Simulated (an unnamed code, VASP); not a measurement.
# TiC in two plane-wave programs, part 2 of 3

Aim: how closely do two programs agree when they are given the same cell, functional and k mesh? The cell is generated by rule, not measured, and may not be a known phase. The cell is taken from a series of runs on this material, whose earlier steps may have relaxed or scaled it; both programs get it as it stands.

VASP 6.6.1 and the unnamed code.

So far: Set-up; the unnamed code: zone-centre phonons, PBEsol.

**3. VASP: zone-centre phonons, PBEsol**

Level of this step: PBEsol; plane waves and PAW (Ti_sv, C); invented cell (VASP).

The same cell, functional, mesh and smearing now go to VASP, with its own data sets and cutoff.

Lines of VASP's logs that name or quote its potential files are left out.

INCAR reads:

```
SYSTEM = TiC
PREC = Accurate
ENCUT = 600
EDIFF = 1E-08
NELM = 120
ISMEAR = 1
SIGMA = 0.15
LREAL = .FALSE.
ALGO = Normal
GGA = PS
NBANDS = 22
LASPH = .TRUE.
LORBIT = 11
LWAVE = .FALSE.
LCHARG = .FALSE.
ISIF = 2
IBRION = 8
GGA_COMPAT = .FALSE.
KPAR = 2
```

POSCAR reads:

```
TiC
1.0
    3.1280484104      0.0000000000      0.0000000000
   -1.5640242052      2.7089693877      0.0000000000
    0.0000000000      0.0000000000      4.6652771773
Ti C
2 2
Direct
    0.3333333334      0.6666666668      0.2500000000
    0.6666666668      0.3333333334      0.7500000000
    0.0000000001      0.0000000001      0.5000000000
    0.0000000001      0.0000000001      0.0000000000
```

KPOINTS reads:

```
Automatic mesh
0
Gamma
15 15 8
0 0 0
```

The projector-augmented-wave data sets are Ti_sv and C (PBE family, release 64).

Run with:

```sh
mpirun -np 2 vasp_std
```

Output:

```text
[banner, memory and clock lines left out]
running    2 mpi-ranks, on    1 nodes
 distrk:  each k-point on    1 cores,    2 groups
 distr:  one band on    1 cores,    1 groups

 POSCAR found type information on POSCAR TiC
 POSCAR found :  2 types and       4 ions
|                                                                             |
|               ----> ADVICE to this user running VASP <----                  |
|                                                                             |
|     You enforced a specific xc type in the INCAR file but a different       |
|     [... a line on the potential file left out ...]
|     I HOPE YOU KNOW WHAT YOU ARE DOING!                                     |
|                                                                             |

 LDA part: xc-table for (Slater+PW92), standard interpolation
 POSCAR, INCAR and KPOINTS ok, starting setup
 FFT: planning ... GRIDC
 FFT: planning ... GRID_SOFT
 FFT: planning ... GRID
 WAVECAR not read
 entering main loop
       N       E                     dE             d eps       ncg     rms          rms(c)
DAV:   1     0.371505217668E+03    0.37151E+03   -0.18029E+04  5940   0.200E+03
DAV:   2     0.262804069816E+01   -0.36888E+03   -0.35448E+03  5996   0.531E+02
DAV:   3    -0.455421027580E+02   -0.48170E+02   -0.46530E+02 10472   0.158E+02
DAV:   4    -0.483066387604E+02   -0.27645E+01   -0.27465E+01  7670   0.382E+01
DAV:   5    -0.484545040179E+02   -0.14787E+00   -0.14778E+00  8754   0.742E+00    0.266E+01
DAV:   6    -0.398431589275E+02    0.86113E+01   -0.73276E+01  7950   0.739E+01    0.841E+00
DAV:   7    -0.391093082146E+02    0.73385E+00   -0.90656E+00  7900   0.252E+01    0.636E+00
DAV:   8    -0.391097811795E+02   -0.47296E-03   -0.10322E+00  6960   0.813E+00    0.200E+00
DAV:   9    -0.390834419325E+02    0.26339E-01   -0.11724E-01  7920   0.273E+00    0.598E-01
DAV:  10    -0.390894203689E+02   -0.59784E-02   -0.55414E-02  7128   0.182E+00    0.524E-01
DAV:  11    -0.390848866179E+02    0.45338E-02   -0.20944E-02  7444   0.930E-01    0.683E-02
DAV:  12    -0.390850316667E+02   -0.14505E-03   -0.10619E-03  8530   0.221E-01    0.838E-02
DAV:  13    -0.390849545723E+02    0.77094E-04   -0.25032E-04  8188   0.768E-02    0.120E-02
DAV:  14    -0.390849549121E+02   -0.33974E-06   -0.72969E-06  7230   0.216E-02    0.502E-03
DAV:  15    -0.390849546249E+02    0.28718E-06   -0.13494E-06  8690   0.723E-03    0.155E-03
DAV:  16    -0.390849545972E+02    0.27626E-07   -0.59759E-08  6462   0.212E-03    0.254E-04
DAV:  17    -0.390849546064E+02   -0.91045E-08   -0.57166E-09  4556   0.842E-04
   1 F= -.39084955E+02 E0= -.39084813E+02  d E =-.424790E-03
 Linear response reoptimize wavefunctions to high precision
DAV:   1    -0.390849546091E+02   -0.27176E-08   -0.30985E-09  4938   0.395E-04
DAV:   2    -0.390849546091E+02   -0.77307E-10   -0.59692E-10  4074   0.243E-04
 Linear response DOF=           4
 Linear response progress:
  Degree of freedom:   1/  4
       N       E                     dE             d eps       ncg     rms          rms(c)
RMM:   1    -0.705287444958E+00   -0.70529E+00    0.55074E+00 25068   0.123E+02
RMM:   2    -0.675579962483E+00    0.29707E-01   -0.31420E-01 45012   0.448E+00    0.236E-01
RMM:   3    -0.671540750782E+00    0.40392E-02   -0.25229E-02 55006   0.117E+00    0.121E-01
RMM:   4    -0.671644257905E+00   -0.10351E-03   -0.14758E-02 60174   0.560E-01    0.270E-02
RMM:   5    -0.672466592857E+00   -0.82233E-03   -0.22198E-03 61922   0.224E-01    0.132E-02
RMM:   6    -0.672855075710E+00   -0.38848E-03   -0.82383E-04 64095   0.110E-01    0.868E-03
RMM:   7    -0.673213570823E+00   -0.35850E-03   -0.25747E-04 58017   0.625E-02    0.332E-03
RMM:   8    -0.673353057572E+00   -0.13949E-03   -0.10079E-04 61248   0.359E-02    0.186E-03
RMM:   9    -0.673285580469E+00    0.67477E-04   -0.49749E-05 63347   0.208E-02    0.838E-04
RMM:  10    -0.673304013584E+00   -0.18433E-04   -0.30786E-05 64054   0.125E-02    0.539E-04
RMM:  11    -0.673323426894E+00   -0.19413E-04   -0.19436E-05 62409   0.782E-03    0.259E-04
RMM:  12    -0.673310784680E+00    0.12642E-04   -0.14393E-05 62547   0.518E-03    0.313E-04
RMM:  13    -0.673310876105E+00   -0.91425E-07   -0.10433E-05 63582   0.349E-03    0.341E-04
RMM:  14    -0.673313727298E+00   -0.28512E-05   -0.10229E-05 62649   0.249E-03    0.280E-04
RMM:  15    -0.673315741495E+00   -0.20142E-05   -0.79550E-06 58867   0.190E-03    0.217E-04
RMM:  16    -0.673325428396E+00   -0.96869E-05   -0.70984E-06 52749   0.173E-03    0.118E-04
RMM:  17    -0.673323839833E+00    0.15886E-05   -0.52568E-06 56145   0.131E-03    0.392E-05
RMM:  18    -0.673323748559E+00    0.91275E-07   -0.49373E-06 64285   0.104E-03    0.375E-05
RMM:  19    -0.673323750551E+00   -0.19928E-08   -0.36791E-06 64067   0.865E-04    0.462E-05
RMM:  20    -0.673323705676E+00    0.44876E-07   -0.33888E-06 61202   0.750E-04    0.405E-05
 first order change of Fermi-energy  -0.30154E-04
 force on displaced ion       1 direction 1 : -18.301   0.003   0.000
 Linear response progress:
  Degree of freedom:   2/  4
       N       E                     dE             d eps       ncg     rms          rms(c)
RMM:   1    -0.793734282722E+00   -0.79373E+00    0.51907E+00  8592   0.122E+02
RMM:   2    -0.759800250262E+00    0.33934E-01   -0.31560E-01 15242   0.441E+00    0.248E-01
RMM:   3    -0.756318545938E+00    0.34817E-02   -0.31038E-02 18338   0.125E+00    0.107E-01
RMM:   4    -0.756929233717E+00   -0.61069E-03   -0.17881E-02 20338   0.578E-01    0.360E-02
RMM:   5    -0.757595963119E+00   -0.66673E-03   -0.46956E-03 20425   0.236E-01    0.154E-02
RMM:   6    -0.757682749778E+00   -0.86787E-04   -0.19624E-03 20539   0.130E-01    0.189E-02
RMM:   7    -0.758004879468E+00   -0.32213E-03   -0.11010E-03 19213   0.735E-02    0.480E-03
RMM:   8    -0.758108220348E+00   -0.10334E-03   -0.72707E-04 20186   0.389E-02    0.356E-03
RMM:   9    -0.758177202172E+00   -0.68982E-04   -0.22057E-05 19932   0.228E-02    0.131E-03
RMM:  10    -0.758152254577E+00    0.24948E-04   -0.27290E-05 21453   0.125E-02    0.375E-04
RMM:  11    -0.758149586571E+00    0.26680E-05    0.21979E-05 21662   0.721E-03    0.311E-04
RMM:  12    -0.758164757967E+00   -0.15171E-04    0.34338E-05 21125   0.458E-03    0.324E-04
RMM:  13    -0.758154585457E+00    0.10173E-04    0.32428E-05 20794   0.302E-03    0.132E-04
RMM:  14    -0.758155235082E+00   -0.64963E-06    0.32874E-05 21562   0.207E-03    0.140E-04
[...]
RMM:  30    -0.758162324341E+00    0.56067E-07    0.54812E-06 23593   0.279E-04    0.788E-06
RMM:  31    -0.758162398548E+00   -0.74207E-07    0.45234E-06 22208   0.253E-04    0.474E-06
RMM:  32    -0.758162372286E+00    0.26263E-07    0.46692E-06 21207   0.235E-04    0.442E-06
RMM:  33    -0.758162524237E+00   -0.15195E-06    0.32583E-06 21288   0.222E-04    0.496E-06
RMM:  34    -0.758162469043E+00    0.55194E-07    0.38950E-06 19653   0.212E-04    0.577E-06
RMM:  35    -0.758162562934E+00   -0.93892E-07    0.29684E-06 19084   0.203E-04    0.693E-06
RMM:  36    -0.758162497345E+00    0.65589E-07    0.35855E-06 20265   0.196E-04    0.687E-06
RMM:  37    -0.758162576032E+00   -0.78687E-07    0.27083E-06 21367   0.189E-04    0.636E-06
 first order change of Fermi-energy   0.22286E-04
 force on displaced ion       1 direction 3 :  -0.000   0.000 -21.257
 Linear response progress:
  Degree of freedom:   3/  4
       N       E                     dE             d eps       ncg     rms          rms(c)
RMM:   1    -0.126729277681E+00   -0.12673E+00   -0.21778E-02 46184   0.212E+00
RMM:   2    -0.117660503403E+00    0.90688E-02   -0.89119E-03 41829   0.592E-01    0.151E-01
RMM:   3    -0.118503098097E+00   -0.84259E-03   -0.34954E-03 49846   0.253E-01    0.813E-02
RMM:   4    -0.119453679440E+00   -0.95058E-03   -0.87328E-04 46983   0.147E-01    0.168E-02
RMM:   5    -0.119462459446E+00   -0.87800E-05   -0.33751E-04 54657   0.645E-02    0.859E-03
RMM:   6    -0.119521121260E+00   -0.58662E-04   -0.53680E-05 54726   0.280E-02    0.294E-03
RMM:   7    -0.119509340299E+00    0.11781E-04   -0.12340E-05 54237   0.132E-02    0.191E-03
RMM:   8    -0.119524441790E+00   -0.15101E-04   -0.48926E-06 52955   0.747E-03    0.667E-04
RMM:   9    -0.119529400181E+00   -0.49584E-05   -0.10888E-06 54943   0.417E-03    0.365E-04
RMM:  10    -0.119528270358E+00    0.11298E-05   -0.24980E-06 54715   0.229E-03    0.117E-04
RMM:  11    -0.119528648052E+00   -0.37769E-06    0.19822E-07 55645   0.128E-03    0.109E-04
RMM:  12    -0.119528665511E+00   -0.17458E-07   -0.77637E-07 56710   0.744E-04    0.117E-04
RMM:  13    -0.119528379336E+00    0.28617E-06    0.60512E-08 54976   0.448E-04    0.198E-04
RMM:  14    -0.119529387087E+00   -0.10078E-05   -0.22916E-07 47168   0.394E-04    0.315E-05
RMM:  15    -0.119529415501E+00   -0.28413E-07   -0.51646E-08 55181   0.222E-04    0.365E-05
RMM:  16    -0.119529523543E+00   -0.10804E-06   -0.73333E-08 54597   0.149E-04    0.455E-05
RMM:  17    -0.119529468549E+00    0.54994E-07   -0.14507E-08 53230   0.100E-04    0.394E-05
RMM:  18    -0.119529480668E+00   -0.12119E-07   -0.16277E-08 55116   0.788E-05    0.397E-05
 first order change of Fermi-energy   0.26414E-05
 force on displaced ion       3 direction 1 : -16.802   0.000   0.000
 Linear response progress:
  Degree of freedom:   4/  4
       N       E                     dE             d eps       ncg     rms          rms(c)
RMM:   1    -0.128376274653E+00   -0.12838E+00   -0.11088E-02 19512   0.198E+00
RMM:   2    -0.120347975894E+00    0.80283E-02   -0.78535E-03 15628   0.678E-01    0.298E-01
RMM:   3    -0.121319792455E+00   -0.97182E-03   -0.80822E-03 16720   0.615E-01    0.307E-01
RMM:   4    -0.120361623934E+00    0.95817E-03   -0.25493E-03 14974   0.370E-01    0.118E-01
RMM:   5    -0.121062371635E+00   -0.70075E-03   -0.14773E-03 17936   0.185E-01    0.424E-02
RMM:   6    -0.121064616154E+00   -0.22445E-05   -0.28887E-04 18532   0.759E-02    0.343E-02
RMM:   7    -0.121068676104E+00   -0.40600E-05   -0.48885E-05 19123   0.362E-02    0.233E-02
RMM:   8    -0.121035193781E+00    0.33482E-04    0.34467E-06 16522   0.385E-02    0.381E-03
RMM:   9    -0.121039319014E+00   -0.41252E-05   -0.48131E-07 20584   0.146E-02    0.183E-03
RMM:  10    -0.121034945541E+00    0.43735E-05    0.15820E-06 19796   0.644E-03    0.784E-04
RMM:  11    -0.121034160120E+00    0.78542E-06    0.21531E-06 19891   0.350E-03    0.523E-04
RMM:  12    -0.121033938271E+00    0.22185E-06    0.21227E-06 20178   0.233E-03    0.296E-04
RMM:  13    -0.121034557464E+00   -0.61919E-06    0.14145E-06 20278   0.142E-03    0.744E-05
RMM:  14    -0.121034799136E+00   -0.24167E-06    0.80582E-07 20958   0.742E-04    0.128E-04
RMM:  15    -0.121034843515E+00   -0.44378E-07    0.21191E-07 20985   0.463E-04    0.103E-04
RMM:  16    -0.121034957748E+00   -0.11423E-06    0.19587E-07 18095   0.380E-04    0.584E-05
RMM:  17    -0.121034860302E+00    0.97446E-07    0.13278E-07 19717   0.219E-04    0.592E-05
RMM:  18    -0.121034883792E+00   -0.23490E-07    0.31732E-08 18460   0.158E-04    0.143E-05
RMM:  19    -0.121034890603E+00   -0.68114E-08    0.28117E-08 20868   0.117E-04    0.383E-06
 first order change of Fermi-energy  -0.74299E-05
 force on displaced ion       3 direction 3 :  -0.000  -0.000  -9.761
 Linear response finished
```

(Continued in part 3 of 3.)

[Lines on the potential files, build, host, timing and source positions are cut from VASP's logs without a mark.]

[Logs are printed without paths, hosts, clocks, repeated set-up lines and the standing remarks that a program may print on its own settings, such as how far it seeks lower states.]

[Hosts, paths, dates, database ids (printed as entryN), source tags and the programs' standing remarks are cut or masked in the printed files.]
